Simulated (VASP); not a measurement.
Calculation: PBEsol GGA, VASP's PBE PAW potentials (set 64) (plane waves; VASP 6.6.1).

Gaps are without spin-orbit coupling.

```
Item                                                  Result
---------------------------------------------  -------------
volume per atom                                33.65 Å³/atom
band gap (over mesh and band path)                   1.44 eV
smallest direct gap (over mesh and band path)        1.44 eV
Hill bulk modulus                                   393 kbar
Hill shear modulus                                  12.6 GPa
```

Q: Which relaxed crystal gives these values?
(A) SiS2, I-42d (122)
(B) TeO2, P4_12_12 (92)
(C) BaZrO3, Pm-3m (221)
(D) MgCdTe2, P-4m2 (115)

A: D, MgCdTe2, P-4m2 (115)
